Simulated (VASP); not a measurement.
Output of a VASP run:

### OUTCAR
```
 ion  position               nearest neighbor table
   1  0.000  0.000  0.000-   2 2.52   3 2.52   3 2.52   2 2.52   3 2.52   2 2.52
   2  0.333  0.667  0.319-   1 2.52   1 2.52   1 2.52   3 2.69   3 2.69   3 2.69
   3  0.667  0.333  0.681-   1 2.52   1 2.52   1 2.52   2 2.69   2 2.69   2 2.69
  LATTYP: Found a hexagonal cell.
 ALAT       =     3.1832158572
 C/A-ratio  =     1.7048542594
 Subroutine PRICEL returns:
 Original cell was already a primitive cell.
 Subroutine GETGRP returns: Found 12 space group operations
The static configuration has the point symmetry D_3d.
The dynamic configuration has the point symmetry D_3d.
 Subroutine INISYM returns: Found 12 space group operations
 Subroutine IBZKPT returns following result:
 Found     84 irreducible k-points:

 Following reciprocal coordinates:
            Coordinates               Weight
  0.000000  0.000000  0.000000      1.000000
  0.090909 -0.000000  0.000000      6.000000
  0.181818 -0.000000  0.000000      6.000000
  0.272727 -0.000000  0.000000      6.000000
  0.363636 -0.000000  0.000000      6.000000
  0.454545 -0.000000  0.000000      6.000000
  0.090909  0.090909  0.000000      6.000000
  0.181818  0.090909  0.000000     12.000000
  0.272727  0.090909  0.000000     12.000000
  0.363636  0.090909  0.000000     12.000000
  0.454545  0.090909  0.000000      6.000000
  0.181818  0.181818  0.000000      6.000000
  0.272727  0.181818  0.000000     12.000000
  0.363636  0.181818  0.000000     12.000000
  0.272727  0.272727  0.000000      6.000000
  0.363636  0.272727  0.000000      6.000000
  0.000000  0.000000  0.166667      2.000000
  0.090909 -0.000000  0.166667      6.000000
 -0.000000  0.090909  0.166667      6.000000
  0.181818 -0.000000  0.166667      6.000000
 -0.000000  0.181818  0.166667      6.000000
  0.272727 -0.000000  0.166667      6.000000
 -0.000000  0.272727  0.166667      6.000000
  0.363636 -0.000000  0.166667      6.000000
 -0.000000  0.363636  0.166667      6.000000
  0.454545 -0.000000  0.166667      6.000000
 -0.000000  0.454545  0.166667      6.000000
  0.090909  0.090909  0.166667     12.000000
  0.181818  0.090909  0.166667     12.000000
 -0.090909  0.272727  0.166667     12.000000
  0.272727  0.090909  0.166667     12.000000
 -0.090909  0.363636  0.166667     12.000000
  0.363636  0.090909  0.166667     12.000000
 -0.090909  0.454545  0.166667     12.000000
  0.454545  0.090909  0.166667     12.000000
  0.181818  0.181818  0.166667     12.000000
  0.272727  0.181818  0.166667     12.000000
 -0.181818  0.454545  0.166667     12.000000
  0.363636  0.181818  0.166667     12.000000
 -0.181818 -0.454545  0.166667     12.000000
   k-points           NKPTS =     84   k-points in BZ     NKDIM =     84   number of bands    NBANDS=     16
   number of dos      NEDOS =    301   number of ions     NIONS =      3
   total plane-waves  NPLWV =  23040
   dimension x,y,z NGX =    24 NGY =   24 NGZ =   40
   dimension x,y,z NGXF=    48 NGYF=   48 NGZF=   80
   ions per type =               1   2
   PREC   = accura    normal or accurate (medium, high low for compatibility)
   ISTART =      0    job   : 0-new  1-cont  2-samecut
   ICHARG =      2    charge: 1-file 2-atom 10-const
   ISPIN  =      1    spin polarized calculation?
   LNONCOLLINEAR =      F non collinear calculations
   LSORBIT =      F    spin-orbit coupling
   INIWAV =      1    electr: 0-lowe 1-rand  2-diag
   ENCUT  =  500.0 eV  36.75 Ry    6.06 a.u.   5.80  5.80  9.89*2*pi/ulx,y,z
   NELM   =    100;   NELMIN=  2; NELMDL= -5     # of ELM steps
   EDIFF  = 0.1E-05   stopping-criterion for ELM
   LREAL  =      F    real-space projection
   NLSPLINE    = F    spline interpolate recip. space projectors
   LMAXMIX     =    4 max onsite mixed and CHGCAR
   VOSKOWN=      0    Vosko Wilk Nusair interpolation
   EDIFFG = -.2E-01   stopping-criterion for IOM
   NSW    =     40    number of steps for IOM
...
```

File OSZICAR:
```
...
DAV:  11    -0.184074317579E+02    0.10562E-04   -0.10835E-04  3568   0.803E-02    0.109E-02
DAV:  12    -0.184074316014E+02    0.15646E-06   -0.57365E-06  3320   0.197E-02
   1 F= -.50316867E+01 E0= -.50319578E+01  d E =-.503169E+01
       N       E                     dE             d eps       ncg     rms          rms(c)
DAV:   1    -0.184996068152E+02   -0.92175E-01   -0.69302E-01  3088   0.702E+00    0.800E-01
DAV:   2    -0.184935794723E+02    0.60273E-02   -0.62247E-02  3376   0.180E+00    0.342E-01
DAV:   3    -0.184918898777E+02    0.16896E-02   -0.55524E-03  3512   0.437E-01    0.143E-01
DAV:   4    -0.184915186906E+02    0.37119E-03   -0.17784E-03  4408   0.316E-01    0.109E-01
DAV:   5    -0.184915620486E+02   -0.43358E-04   -0.89638E-05  3312   0.855E-02    0.319E-02
DAV:   6    -0.184915621328E+02   -0.84172E-07   -0.75563E-05  4472   0.579E-02    0.659E-03
DAV:   7    -0.184915622263E+02   -0.93521E-07   -0.12913E-06  2416   0.102E-02
   2 F= -.50337288E+01 E0= -.50340229E+01  d E =-.204206E-02
       N       E                     dE             d eps       ncg     rms          rms(c)
DAV:   1    -0.184676286626E+02    0.23933E-01   -0.65337E-02  3080   0.216E+00    0.243E-01
DAV:   2    -0.184670550648E+02    0.57360E-03   -0.58307E-03  3344   0.550E-01    0.104E-01
DAV:   3    -0.184668988843E+02    0.15618E-03   -0.49796E-04  3544   0.133E-01    0.428E-02
DAV:   4    -0.184668663261E+02    0.32558E-04   -0.15930E-04  4408   0.946E-02    0.328E-02
DAV:   5    -0.184668726265E+02   -0.63004E-05   -0.86892E-06  3256   0.264E-02    0.867E-03
DAV:   6    -0.184668737399E+02   -0.11134E-05   -0.65870E-06  3936   0.173E-02    0.195E-03
DAV:   7    -0.184668738668E+02   -0.12691E-06   -0.17408E-07  1536   0.361E-03
   3 F= -.50342122E+01 E0= -.50345245E+01  d E =-.252549E-02
       N       E                     dE             d eps       ncg     rms          rms(c)
DAV:   1    -0.183739548684E+02    0.92919E-01   -0.32213E-01  2864   0.525E+00    0.125E+00
DAV:   2    -0.183688599406E+02    0.50949E-02   -0.18303E-02  3560   0.124E+00    0.439E-01
DAV:   3    -0.183672235327E+02    0.16364E-02   -0.67471E-03  3944   0.656E-01    0.134E-01
DAV:   4    -0.183673223769E+02   -0.98844E-04   -0.40979E-04  3424   0.138E-01    0.669E-02
DAV:   5    -0.183673929271E+02   -0.70550E-04   -0.12126E-04  4352   0.613E-02    0.319E-02
DAV:   6    -0.183674199725E+02   -0.27045E-04   -0.55215E-05  4392   0.426E-02    0.101E-02
DAV:   7    -0.183674211134E+02   -0.11409E-05   -0.17729E-06  2312   0.121E-02    0.204E-03
DAV:   8    -0.183674210535E+02    0.59850E-07   -0.21475E-07  1512   0.342E-03
   4 F= -.50330233E+01 E0= -.50332998E+01  d E =0.118888E-02
       N       E                     dE             d eps       ncg     rms          rms(c)
DAV:   1    -0.184387037739E+02   -0.71283E-01   -0.14834E-01  2872   0.357E+00    0.840E-01
DAV:   2    -0.184363865293E+02    0.23172E-02   -0.85474E-03  3568   0.842E-01    0.301E-01
DAV:   3    -0.184356206994E+02    0.76583E-03   -0.31861E-03  3928   0.450E-01    0.910E-02
DAV:   4    -0.184356610744E+02   -0.40375E-04   -0.19131E-04  3448   0.956E-02    0.448E-02
DAV:   5    -0.184356876991E+02   -0.26625E-04   -0.53880E-05  4368   0.411E-02    0.216E-02
DAV:   6    -0.184356951996E+02   -0.75005E-05   -0.24841E-05  4392   0.285E-02    0.689E-03
DAV:   7    -0.184356948648E+02    0.33477E-06   -0.76152E-07  1688   0.817E-03
   5 F= -.50345500E+01 E0= -.50348526E+01  d E =-.337825E-03
```

File OUTCAR:
```
------------------------ aborting loop because EDIFF is reached ----------------------------------------
  FORCE on cell =-STRESS in cart. coord.  units (eV):
  Direction    XX          YY          ZZ          XY          YZ          ZX
  --------------------------------------------------------------------------------------
  Total       13.3824165     13.3824377     13.4323245      0.0000000      0.0000000      0.0000000
  in kB      449.3711190    449.3718293    451.0469884      0.0000000      0.0000000      0.0000000
  external PRESSURE =      -0.0700211 kB  Pullay stress =     450.0000000 kB
  volume of cell :       47.71
      direct lattice vectors                 reciprocal lattice vectors
     1.588323330 -2.751058882 -0.000000000     0.314797366 -0.181748200  0.000000000
     1.588323330  2.751058882  0.000000000     0.314797366  0.181748200 -0.000000000
     0.000000000  0.000000000  5.459730078     0.000000000 -0.000000000  0.183159238
  FREE ENERGIE OF THE ION-ELECTRON SYSTEM (eV)
  ---------------------------------------------------
  free  energy   TOTEN  =       -18.4356948648 eV

  energy  without entropy=      -18.4366025780  energy(sigma->0) =      -18.43599744
  enthalpy is  TOTEN    =        -5.0345500479 eV   P V=       13.4011448169

 reached required accuracy - stopping structural energy minimisation
```
(Selected blocks of OUTCAR.)

POSCAR:
```
ZrSe2
1
    1.5916073002    -2.7567461609     0.0000000000
    1.5916073002     2.7567461609     0.0000000000
    0.0000000000     0.0000000000     5.4269191127
Zr Se
1 2
Direct
  0.0000000000   0.0000000000   0.0000000000
  0.3333330000   0.6666670000   0.3187080476
  0.6666670000   0.3333330000   0.6812919524
```

Problem. Reconstruct the remaining input files.

Solution. One answer among several that fit: the input of the run itself, PBEsol GGA, plane waves, VASP's PBE PAW potentials (set 64).

**INCAR**
```
ALGO = Normal
EDIFF = 1E-6
EDIFFG = -0.02
ENCUT = 500
GGA = PS
IBRION = 2
ISIF = 3
ISMEAR = 1
LASPH = .True.
LCHARG = .False.
LMAXMIX = 4
LREAL = .False.
LWAVE = .False.
NELM = 100
NSW = 40
PREC = Accurate
PSTRESS = 450
SIGMA = 0.1
SYSTEM = ZrSe2
```

### KPOINTS
```
Automatic mesh
0
Gamma
11 11 6
0 0 0
```

POTCAR, in this order: Zr_sv Se (PBE.64 set). Program: vasp_std.

Without a dispersion term in the relaxation, distances and binding between the weakly bound layers, chains or molecules are unreliable, and so is what depends on them.

The compound is ZrSe2 in the 1T layered structure. This run relaxes it under an external pressure of 45 GPa. Symmetry was kept, so distortions that lower it aren't found.
